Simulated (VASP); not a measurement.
Output of a VASP run:

File OSZICAR:
```
       N       E                     dE             d eps       ncg     rms          rms(c)
DAV:   1     0.357271059052E+03    0.35727E+03   -0.21572E+04   960   0.164E+03
DAV:   2    -0.416063020204E+02   -0.39888E+03   -0.38994E+03  1216   0.426E+02
DAV:   3    -0.718806568174E+02   -0.30274E+02   -0.30171E+02  1128   0.125E+02
DAV:   4    -0.740425891795E+02   -0.21619E+01   -0.21578E+01  1528   0.199E+01
DAV:   5    -0.740802994577E+02   -0.37710E-01   -0.37695E-01  1344   0.295E+00    0.891E+00
DAV:   6    -0.606926447282E+02    0.13388E+02   -0.62632E+00  1208   0.225E+01    0.316E+00
DAV:   7    -0.591864121367E+02    0.15062E+01   -0.25745E+00  1120   0.144E+01    0.223E+00
DAV:   8    -0.626931173381E+02   -0.35067E+01   -0.16295E+00  1056   0.126E+01    0.108E+00
DAV:   9    -0.590300881433E+02    0.36630E+01   -0.10535E+00  1104   0.781E+00    0.103E+00
DAV:  10    -0.601202161221E+02   -0.10901E+01   -0.88833E-01  1048   0.713E+00    0.538E-01
DAV:  11    -0.600854183434E+02    0.34798E-01   -0.18770E-02  1144   0.112E+00    0.445E-01
DAV:  12    -0.600649420287E+02    0.20476E-01   -0.10026E-02  1104   0.683E-01    0.166E-01
DAV:  13    -0.601725506055E+02   -0.10761E+00   -0.46270E-02  1048   0.230E+00    0.118E-01
DAV:  14    -0.601720819628E+02    0.46864E-03   -0.10202E-03  1320   0.235E-01    0.130E-01
DAV:  15    -0.601724414123E+02   -0.35945E-03   -0.36178E-05  1376   0.416E-02    0.122E-01
DAV:  16    -0.601742813032E+02   -0.18399E-02   -0.71156E-04  1240   0.234E-01    0.678E-02
DAV:  17    -0.601746215642E+02   -0.34026E-03   -0.67034E-04  1224   0.188E-01    0.590E-02
DAV:  18    -0.601745876511E+02    0.33913E-04   -0.49861E-05  1232   0.571E-02    0.571E-02
DAV:  19    -0.601746036223E+02   -0.15971E-04   -0.18227E-05  1088   0.458E-02    0.529E-02
DAV:  20    -0.601746183602E+02   -0.14738E-04   -0.21650E-05  1120   0.361E-02    0.418E-02
DAV:  21    -0.601746080964E+02    0.10264E-04   -0.64158E-06  1160   0.208E-02    0.352E-02
DAV:  22    -0.601746059357E+02    0.21607E-05   -0.15506E-06   880   0.135E-02    0.309E-02
DAV:  23    -0.601745926246E+02    0.13311E-04   -0.12273E-05  1104   0.254E-02    0.165E-02
DAV:  24    -0.601745911523E+02    0.14723E-05   -0.13784E-06   880   0.792E-03    0.146E-02
DAV:  25    -0.601745862492E+02    0.49031E-05   -0.26722E-06   960   0.156E-02    0.640E-03
DAV:  26    -0.601745838375E+02    0.24117E-05   -0.13230E-06   824   0.787E-03    0.253E-03
DAV:  27    -0.601745833713E+02    0.46619E-06   -0.24214E-07   656   0.447E-03
   1 F= -.60174583E+02 E0= -.60174583E+02  d E =-.964201E-22  mag=    -0.0000     0.0000    -0.0000
       N       E                     dE             ncg
       N       E                     dE             ncg
       N       E                     dE             ncg
       N       E                     dE             ncg
       N       E                     dE             ncg
```

### OUTCAR
```
------------------------ aborting loop because EDIFF is reached ----------------------------------------
  FORCE on cell =-STRESS in cart. coord.  units (eV):
  Direction    XX          YY          ZZ          XY          YZ          ZX
  --------------------------------------------------------------------------------------
  Total        0.0331634      0.0331634      0.0331634     -0.0000000     -0.0000000      0.0000000
  in kB        0.5736650      0.5736650      0.5736650     -0.0000000     -0.0000000      0.0000000
  external PRESSURE =       0.5736650 kB  Pullay stress =       0.0000000 kB
  volume of cell :       92.62
      direct lattice vectors                 reciprocal lattice vectors
     4.524499355  0.000000000  0.000000000     0.221018929  0.000000000  0.000000000
     0.000000000  4.524499355  0.000000000     0.000000000  0.221018929  0.000000000
     0.000000000  0.000000000  4.524499355     0.000000000  0.000000000  0.221018929
 POSITION                                       TOTAL-FORCE (eV/Angst)
 -----------------------------------------------------------------------------------
      0.00000      0.00000      0.00000         0.000000      0.000000      0.000000
      2.26225      2.26225      2.26225         0.000000      0.000000      0.000000
      0.00000      2.26225      2.26225         0.000000      0.000000      0.000000
      2.26225      0.00000      2.26225         0.000000      0.000000      0.000000
      2.26225      2.26225      0.00000         0.000000      0.000000      0.000000
 -----------------------------------------------------------------------------------
    total drift:                                0.000000      0.000000      0.000000
  FREE ENERGIE OF THE ION-ELECTRON SYSTEM (eV)
  ---------------------------------------------------
  free  energy   TOTEN  =       -60.1745833713 eV

  energy  without entropy=      -60.1745833713  energy(sigma->0) =      -60.17458337

 Ion:    1  E_soc:     -0.3055760

 Ion:    2  E_soc:     -0.0054134

 Ion:    3  E_soc:     -0.0004079

 Ion:    4  E_soc:     -0.0004079

 Ion:    5  E_soc:     -0.0004079
```
(Selected blocks of OUTCAR.)

### POSCAR
```
CsCaF3
1
    4.5244993550    -0.0000000000    -0.0000000000
    0.0000000000     4.5244993550    -0.0000000000
   -0.0000000000     0.0000000000     4.5244993550
Cs Ca F
1 1 3
Direct
  0.0000000000   0.0000000000   0.0000000000
  0.5000000000   0.5000000000   0.5000000000
  0.0000000000   0.5000000000   0.5000000000
  0.5000000000   0.0000000000   0.5000000000
  0.5000000000   0.5000000000   0.0000000000
```

### Question
Write an INCAR and KPOINTS that could have produced this output.

### Answer
This is not unique; one that fits is the input of the run itself, r2SCAN meta-GGA with spin-orbit coupling, plane waves, VASP's PBE PAW potentials (set 64).

INCAR:
```
LCHARG = F
PREC = Accurate
LWAVE = F
LASPH = T   ! aspherical one-centre terms
MAGMOM = 0 0 0 0 0 0 0 0 0 0 0 0 0 0 0
ENCUT = 520
ISMEAR = 0   ! Gaussian
METAGGA = R2SCAN
GGA_COMPAT = F
NELM = 100   ! most electronic steps
LMAXMIX = 4
LMIXTAU = T
SIGMA = 0.05   ! width (eV)
EDIFF = 1E-6
LSORBIT = T
LREAL = F
SYSTEM = CsCaF3
ALGO = Normal   ! blocked Davidson
```

File KPOINTS:
```
Automatic mesh
0
Gamma
5 5 5
0 0 0
```

KPOINTS_OPT:
```
k-points along high-symmetry lines
8
Line-mode
Reciprocal
  0.000000   0.000000   0.000000 ! GAMMA
  0.000000   0.500000   0.000000 ! X

  0.000000   0.500000   0.000000 ! X
  0.500000   0.500000   0.000000 ! M

  0.500000   0.500000   0.000000 ! M
  0.000000   0.000000   0.000000 ! GAMMA

  0.000000   0.000000   0.000000 ! GAMMA
  0.500000   0.500000   0.500000 ! R

  0.500000   0.500000   0.500000 ! R
  0.000000   0.500000   0.000000 ! X

  0.500000   0.500000   0.500000 ! R
  0.500000   0.500000   0.000000 ! M
```

POTCAR, in this order: Cs_sv Ca_sv F (PBE.64 set). Program: vasp_ncl.

The structure comes from a computed database's CsCaF3 entry (Pm-3m); how it stands against other phases isn't given here. It was relaxed first.
